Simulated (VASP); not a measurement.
An input for the unnamed code (written as the equivalent of a VASP run, and not itself run):

Unnamed-code input:
```yaml
crystal:
  lattice:
    - [0.0000000, 3.3251851, 3.2760444]
    - [3.2760444, 0.0000000, 3.2760444]
    - [3.2760444, 3.3251851, 0.0000000]
  atoms:
    - { symbol: Na, position: [0.2500000, 0.2500000, 0.2500000] }
    - { symbol: Na, position: [0.7500000, 0.7500000, 0.7500000] }
    - { symbol: S, position: [0.0000000, 0.0000000, 0.0000000] }
kpoints:
  mp_grid: { grid: [6, 6, 6] }
hamiltonian:
  xc: pbe
  pseudopotentials: { kind: paw }
scf:
  occupations: { method: gaussian, width: 0.05 }
  max_iter: 100
output: { forces: true, stress: true, eigenvalues: true }
```

### Question
Write the VASP files for the same calculation (PBE).

### Answer
Several could match; the one computed here: 
### INCAR
```
ALGO  =  Normal
LWAVE  =  .False.
LASPH  =  .True.
ISIF  =  2
LREAL  =  .False.
LCHARG  =  .False.
SIGMA  =  0.05
SYSTEM  =  Na2S
PREC  =  Accurate
GGA  =  PE   ! PBE
ISMEAR  =  0   ! Gaussian
EDIFF  =  1E-7
ENCUT  =  480   ! plane-wave cut-off (eV)
NELM  =  100   ! most electronic steps
```

POSCAR:
```
Na2S
4.6679030
  0.0000000000   0.7123509405   0.7018235867
  0.7018235867   0.0000000000   0.7018235867
  0.7018235867   0.7123509405   0.0000000000
Na S
2 1
Cart
  0.3509117933   0.3561754702   0.3509117933
  1.0527353800   1.0685264107   1.0527353800
  0.0000000000   0.0000000000   0.0000000000
```

**KPOINTS**
```
Automatic mesh
0
Gamma
6 6 6
0 0 0
```

POTCAR, in this order: Na_pv S (PBE.64 set). Program: vasp_std.

What does not carry over: each code has its own PAW files, so the cut-off isn't converted (ENCUT is set for VASP's; basis.ecutwfc is left out, and the unnamed code then takes the one that its files recommend); the unnamed code stops its SCF on the density residual and VASP on the energy change (EDIFF).

The compound is Na2S in the antifluorite structure. This cell was strained or had an atom moved on purpose.
